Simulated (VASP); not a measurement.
The system is Ti2C.

```
Ti C
1.0
     4.82000    0.00000    0.00000
     0.00000    6.15000    0.00000
     0.00000    0.00000    5.30000
Ti C
8 4
Direct
  0.25000 0.87500 0.58300
  0.75000 0.87500 0.91700
  0.75000 0.12500 0.41700
  0.25000 0.12500 0.08300
  0.25000 0.37500 0.58300
  0.75000 0.37500 0.91700
  0.75000 0.62500 0.41700
  0.25000 0.62500 0.08300
  0.50000 0.87500 0.25000
  0.50000 0.12500 0.75000
  0.00000 0.37500 0.25000
  0.00000 0.62500 0.75000
```

The cell was built by a generator and needn't be a form met in nature.

- Program: VASP 6.6.1
- Task: relaxation of cell and atoms
- Functional: PBE
- Potentials or basis: VASP PAW PBE potentials, release 64 (Ti_sv, C)
- Cutoff: 520 eV
- k mesh: 4 × 3 × 3
- Occupations: gaussian, width 0.15 eV
- Spin: no spin polarisation

At the start: pressure -1.0 GPa; volume 13.09 Å³/atom.

Q: Where does the relaxation end?

A: Over 6 steps the energy falls by 27.1 meV/atom; space group Pbcn (No. 60, to 0.05 Å).

Step by step:
| step | energy change (eV) | largest force (eV/Å) | pressure (GPa) | volume (Å³) |
| --- | --- | --- | --- | --- |
| 1 | 0.0000 | 0.7232 | -0.97 | 157.11 |
| 2 | -0.2501 | 0.3734 | 1.86 | 155.24 |
| 3 | -0.2616 | 0.4582 | 2.71 | 154.75 |
| 4 | -0.2961 | 0.1690 | -2.40 | 159.30 |
| 5 | -0.3079 | 0.2712 | -0.92 | 157.75 |
| 6 | -0.3250 | 0.0702 | -0.08 | 157.18 |

Final structure:
```
Ti C
1.0
     4.95754    0.00000    0.00000
     0.00000    5.93547    0.00000
     0.00000    0.00000    5.34165
Ti C
8 4
Direct
  0.26083 0.87712 0.58044
  0.73917 0.87712 0.91956
  0.73917 0.12288 0.41956
  0.26083 0.12288 0.08044
  0.23917 0.37712 0.58044
  0.76083 0.37712 0.91956
  0.76083 0.62288 0.41956
  0.23917 0.62288 0.08044
  0.50000 0.86774 0.25000
  0.50000 0.13226 0.75000
  0.00000 0.36774 0.25000
  0.00000 0.63226 0.75000
```

Caveat: the k mesh is coarse (spacing up to 0.40 Å⁻¹), so the values aren't converged.

Timing: the PBE cell relaxation behind this (12 atoms in its input) took 3.1 min of wall time on 2 MPI ranks of AMD EPYC 9R45 (Zen 5). The command was `mpirun -np 2 vasp_std > vasp.out`. The host was shared, so the time is rough.
